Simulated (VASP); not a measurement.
# Li (Im-3m) in VASP: a series of runs, part 2 of 2

VASP 6.6.1. Earlier steps stand in the parts before.

**5. Single point, r2SCAN**

POSCAR

```
Li
1.0
   -1.7379403969      1.7379403969      1.7379403969
    1.7379403969     -1.7379403969      1.7379403969
    1.7379403969      1.7379403969     -1.7379403969
Li
1
Direct
    0.0000000000      0.0000000000      0.0000000000
```

INCAR.step1

```
SYSTEM = Li
PREC = Accurate
ENCUT = 520
ISMEAR = 0
SIGMA = 0.03
LREAL = .False.
LASPH = .True.
NELM = 80
NBANDS = 8
GGA = PE
ALGO = Normal
EDIFF = 1E-4
LWAVE = .True.
LCHARG = .False.
```

INCAR.step2

```
SYSTEM = Li
PREC = Accurate
ENCUT = 520
EDIFF = 1E-7
ISMEAR = 0
SIGMA = 0.03
LREAL = .False.
LASPH = .True.
NELM = 80
ALGO = Normal
ISIF = 2
LWAVE = .False.
LCHARG = .True.
METAGGA = R2SCAN
LMIXTAU = .True.
LELF = .True.
LVHAR = .True.
NBANDS = 8
ISTART = 1
```

KPOINTS

```
regular mesh
0
Gamma
  13 13 13
  0 0 0
```

Potentials or basis: VASP PAW PBE potentials, release 64 (Li_sv).

Started as:

```sh
cat potpaw_PBE.64/Li_sv/POTCAR > POTCAR
cp INCAR.step1 INCAR
mpirun -np 1 vasp_std > vasp.out
cp INCAR.step2 INCAR
mpirun -np 1 vasp_std > vasp.out
```

OUTCAR:

```text
SYSTEM = Li
   PREC = Accurate
   ENCUT = 520
   EDIFF = 1E-7
   ISMEAR = 0
   LREAL = .False.
   LASPH = .True.
   NELM = 80
   ISIF = 2
   METAGGA = R2SCAN
   ISTART = 1

 ion  position               nearest neighbor table
   1  0.000  0.000  0.000-

  LATTYP: Found a body centered cubic cell.
 ALAT       =     3.4758807938

  Lattice vectors:

 A1 = (  -1.7379403969,   1.7379403969,   1.7379403969)
 A2 = (   1.7379403969,  -1.7379403969,   1.7379403969)
 A3 = (   1.7379403969,   1.7379403969,  -1.7379403969)

Analysis of symmetry for initial positions (statically):
=====================================================================
 Subroutine PRICEL returns:
 Original cell was already a primitive cell.

 Routine SETGRP: Setting up the symmetry group for a
 body centered cubic supercell.

 Subroutine GETGRP returns: Found 48 space group operations
 (whereof 48 operations were pure point group operations)
 out of a pool of 48 trial point group operations.

The static configuration has the point symmetry O_h .

Analysis of symmetry for dynamics (positions and initial velocities):
=====================================================================
 Subroutine PRICEL returns:
 Original cell was already a primitive cell.

 Routine SETGRP: Setting up the symmetry group for a
 body centered cubic supercell.

 Subroutine GETGRP returns: Found 48 space group operations
 (whereof 48 operations were pure point group operations)
 out of a pool of 48 trial point group operations.

The dynamic configuration has the point symmetry O_h .

 Subroutine INISYM returns: Found 48 space group operations
 (whereof 48 operations are pure point group operations),
 and found     1 'primitive' translations

----------------------------------------------------------------------------------------

                                     Primitive cell

  volume of cell :      20.9974

  direct lattice vectors                    reciprocal lattice vectors
    -1.737940397  1.737940397  1.737940397     0.000000000  0.287696863  0.287696863
     1.737940397 -1.737940397  1.737940397     0.287696863  0.000000000  0.287696863
     1.737940397  1.737940397 -1.737940397     0.287696863  0.287696863  0.000000000

  length of vectors
     3.010201068  3.010201068  3.010201068     0.406864805  0.406864805  0.406864805

  position of ions in fractional coordinates (direct lattice)
     0.000000000  0.000000000  0.000000000

  ion indices of the primitive-cell ions
   primitive index   ion index
                 1           1

----------------------------------------------------------------------------------------

 KPOINTS: regular mesh

Automatic generation of k-mesh.
 Grid dimensions read from file:
 generate k-points for:   13   13   13

 Generating k-lattice:

  Cartesian coordinates                     Fractional coordinates (reciprocal lattice)
     0.000000000  0.022130528  0.022130528     0.076923077  0.000000000  0.000000000
     0.022130528  0.000000000  0.022130528     0.000000000  0.076923077  0.000000000
     0.022130528  0.022130528  0.000000000     0.000000000  0.000000000  0.076923077

  Length of vectors
     0.031297293  0.031297293  0.031297293

  Shift w.r.t. Gamma in fractional coordinates (k-lattice)
     0.000000000  0.000000000  0.000000000

 Subroutine IBZKPT returns following result:
 ===========================================

 Found     84 irreducible k-points:

 Following reciprocal coordinates:
            Coordinates               Weight
  0.000000  0.000000  0.000000      1.000000
  0.076923  0.000000  0.000000     12.000000
  0.153846  0.000000  0.000000     12.000000
  0.230769  0.000000  0.000000     12.000000
  0.307692  0.000000  0.000000     12.000000
  0.384615  0.000000  0.000000     12.000000
[... 16 lines left out ...]
  0.153846  0.076923  0.076923     24.000000
  0.230769  0.076923  0.076923     24.000000
 [... further k-points ...]
   k-points           NKPTS =     84   k-points in BZ     NKDIM =     84   number of bands    NBANDS=      8
   number of dos      NEDOS =    301   number of ions     NIONS =      1
   total plane-waves  NPLWV =  13824
   dimension x,y,z NGX =    24 NGY =   24 NGZ =   24
   dimension x,y,z NGXF=    48 NGYF=   48 NGZF=   48
   ions per type =               1
   NGX,Y,Z   is equivalent  to a cutoff of  13.25, 13.25, 13.25 a.u.
   NGXF,Y,Z  is equivalent  to a cutoff of  26.51, 26.51, 26.51 a.u.
 SYSTEM =  Li
   PREC   = accura    normal or accurate (medium, high low for compatibility)
   ISTART =      1    job   : 0-new  1-cont  2-samecut
   ICHARG =      0    charge: 1-file 2-atom 10-const
   ISPIN  =      1    spin polarized calculation?
   LNONCOLLINEAR =      F non collinear calculations
   LSORBIT =      F    spin-orbit coupling
   LASPH  =      T    aspherical Exc in radial PAW
   ENCUT  =  520.0 eV  38.22 Ry    6.18 a.u.   5.60  5.60  5.60*2*pi/ulx,y,z
   NELM   =     80;   NELMIN=  2; NELMDL=  0     # of ELM steps
   EDIFF  = 0.1E-06   stopping-criterion for ELM
   LREAL  =      F    real-space projection
   EDIFFG = 0.1E-05   stopping-criterion for IOM
   NSW    =      0    number of steps for IOM
   IBRION =     -1    ionic relax: 0-MD 1-quasi-New 2-CG
   NFREE  =      0    steps in history (QN), initial steepest desc. (CG)
   ISIF   =      2    stress and relaxation
   ISYM   =      2    0-nonsym 1-usesym 2-fastsym
   POTIM  = 0.5000    time-step for ionic-motion
   TEBEG  =    0.0;   TEEND  =   0.0 temperature during run
   PSTRESS=    0.0 pullay stress
   NELECT =       3.0000    total number of electrons
   NUPDOWN=      -1.0000    fix difference up-down
   EMIN   =  10.00;   EMAX   =-10.00  energy-range for DOS
   EFERMI =   0.00;   METHOD = LEGACY
   ISMEAR =     0;   SIGMA  =   0.03  broadening in eV -4-tet -1-fermi 0-gaus
   EFERMI_NEDOS =   21; number of points for ismear=-14 and -15
   IALGO  =     38    algorithm
   IMIX   =      4    mixing-type and parameters
     AMIX     =   0.40;   BMIX     =  1.00
     AMIX_MAG =   1.60;   BMIX_MAG =  1.00
  volume/ion in A,a.u.               =      21.00       141.70
  Fermi-wavevector in a.u.,A,eV,Ry     =   0.855842  1.617307  9.965804  0.732466
  Thomas-Fermi vector in A             =   1.972653
   LORBIT       =      0    0 simple, 1 ext, 2 COOP (PROOUT), +10 PAW based schemes
   METAGGA = R2SCAN    functional components
   LHFCALC =     F    Hartree Fock is set to
   AEXX    =    0.0000 exact exchange contribution
   IVDW    =     0    specifies the selected vdW correction
   LEPSILON=     F    determine dielectric tensor
   LRPA    =     F    only Hartree local field effects (RPA)
 non-spin polarized calculation
 Gauss-broadening in eV      SIGMA  =   0.03
  energy-cutoff  :      520.00
  volume of cell :       21.00
 maximum number of plane-waves:       577
   NGX = 11   NGY = 11   NGZ = 11

 number of electron       2.9999991 magnetization

 Free energy of the ion-electron system (eV)
  ---------------------------------------------------
  ext. energy  EPLUGINS =         0.00000000
  ---------------------------------------------------
  free energy    TOTEN  =        -2.38251359 eV

  energy without entropy =       -2.38231903  energy(sigma->0) =       -2.38241631

 E-fermi :   0.5987     XC(G=0):  -7.3561

 val. band max:        0.5722680626   @ k =  -0.3846   0.4615   0.0769
 cond. band min:       0.6335423019   @ k =   0.4615   0.0000   0.0000
 fundamental gap:      0.0612742394
 Fermi energy:         0.5986956772

 k-point     1 :       0.0000    0.0000    0.0000
  band No.  band energies     occupation
      1     -47.6137      2.00000
      2      -3.2677      2.00000
      3      16.4775      0.00000
      4      16.4790      0.00000
      5      16.4790      0.00000
      6      20.6323      0.00000
      7      20.6325      0.00000
      8      20.6325      0.00000
[... 243 lines left out ...]
 k-point    24 :       0.2308    0.0769    0.0769
  band No.  band energies     occupation
      1     -47.6008      2.00000
      2      -1.1114      2.00000
      3       8.0070      0.00000
      4      11.1547      0.00000
      5      11.8694      0.00000
      6      18.8661      0.00000
      7      19.5992      0.00000
      8      22.6089      0.00000

 [... further k-points ...]

------------------------ aborting loop because EDIFF is reached ----------------------------------------

  FORCE on cell =-STRESS in cart. coord.  units (eV):
  Direction    XX          YY          ZZ          XY          YZ          ZX
  --------------------------------------------------------------------------------------
  -------------------------------------------------------------------------------------
  Total       -0.0279420     -0.0279420     -0.0279420      0.0000000     -0.0000000     -0.0000000
  in kB       -2.1320817     -2.1320817     -2.1320817      0.0000000     -0.0000000     -0.0000000
  external PRESSURE =      -2.1320817 kB  Pullay stress =       0.0000000 kB

 VOLUME and BASIS-vectors are now :
 -----------------------------------------------------------------------------
  energy-cutoff  :      520.00
  volume of cell :       21.00
      direct lattice vectors                 reciprocal lattice vectors
    -1.737940397  1.737940397  1.737940397     0.000000000  0.287696863  0.287696863
     1.737940397 -1.737940397  1.737940397     0.287696863  0.000000000  0.287696863
     1.737940397  1.737940397 -1.737940397     0.287696863  0.287696863  0.000000000

 POSITION                                       TOTAL-FORCE (eV/Angst)
 -----------------------------------------------------------------------------------
      0.00000      0.00000      0.00000         0.000000     -0.000000     -0.000000
 -----------------------------------------------------------------------------------
    total drift:                                0.000000      0.000000     -0.000000

  FREE ENERGIE OF THE ION-ELECTRON SYSTEM (eV)
  ---------------------------------------------------
  free  energy   TOTEN  =        -2.3825135939 eV

  energy  without entropy=       -2.3823190257  energy(sigma->0) =       -2.38241631
```

Run time: 26 s. Hardware: 1 thread of Intel Xeon 6975P-C (Granite Rapids), shared host; peak memory 0.13 GiB.

What came out:

```
Free energy            : -2.3825 eV
Band gap on the k mesh : none (metal or under the smearing width)
```

Levels at points of the mesh, in eV from the Fermi level:
```tsv
k point	band 1	band 2	band 3	band 4	band 5
(0.00, 0.00, 0.00)	-48.21	-3.87	15.88	15.88	15.88
```

Caveat: the cutoff is under 1.25 times the usual one of these potentials, so pressure, stress and relaxed cells hold a basis-set (Pulay) error; the PAW data sets were made with another functional, which shifts forces and pressure a little.

**6. Single point, r2SCAN**

POSCAR is that of step 5.

INCAR.step1

```
  PREC = Accurate
  ENCUT = 520
  ISMEAR = 0
  SIGMA = 0.1
  LREAL = False
  LASPH = True
  NELM = 80
  NBANDS = 8
  GGA = PE
  ALGO = Normal
  EDIFF = 1E-4
  LWAVE = True
  LCHARG = False
```

INCAR.step2

```
  PREC = Accurate
  ENCUT = 520
  EDIFF = 1E-6
  ISMEAR = 0
  SIGMA = 0.1
  LREAL = False
  LASPH = True
  NELM = 80
  ALGO = Normal
  ISIF = 2
  LWAVE = False
  LCHARG = False
  METAGGA = R2SCAN
  LMIXTAU = True
  NBANDS = 8
  ISTART = 1
```

KPOINTS

```
regular mesh
0
Gamma
  13 13 13
```

Potentials or basis: VASP PAW PBE potentials, release 64 (Li_sv).

Started as:

```sh
cat potpaw_PBE.64/Li_sv/POTCAR > POTCAR
cp INCAR.step1 INCAR
mpirun -np 1 vasp_std > vasp.out
cp INCAR.step2 INCAR
mpirun -np 1 vasp_std > vasp.out
```

Run time: 21 s. Hardware: 1 thread of Intel Xeon 6975P-C (Granite Rapids), shared host; peak memory 0.13 GiB.

Results (log left out):

```yaml
Free_energy: -2.3835 eV
Band_gap_on_the_k_mesh: none (metal or under the smearing width)
```

Levels at points of the mesh, in eV from the Fermi level:
```csv
k point,band 1,band 2,band 3,band 4,band 5
"(0.00, 0.00, 0.00)",-48.22,-3.88,15.87,15.87,15.87
```

Caveat: the cutoff is under 1.25 times the usual one of these potentials, so pressure, stress and relaxed cells hold a basis-set (Pulay) error; the PAW data sets were made with another functional, which shifts forces and pressure a little.

**7. Overview**

```csv
smearing,gap on the mesh (eV)
fermi-dirac 0.6 eV,none
fermi-dirac 1 eV,none
gaussian 0.01 eV,none
gaussian 0.03 eV,none
gaussian 0.1 eV,none
```

Alike in all rows: task single point; level r2SCAN; potentials or basis VASP PAW PBE potentials, release 64 (Li_sv); no spin polarisation; cell as given; k mesh 13 × 13 × 13; cutoff (eV) 520.

Every run on the cell as given and a fine mesh finds a metal.

Caveats: the cutoff is under 1.25 times the usual one of these potentials, so pressure, stress and relaxed cells hold a basis-set (Pulay) error; the PAW data sets were made with another functional, which shifts forces and pressure a little.

Total energies depend on the potentials used, so only differences within one code and one set of settings carry meaning.
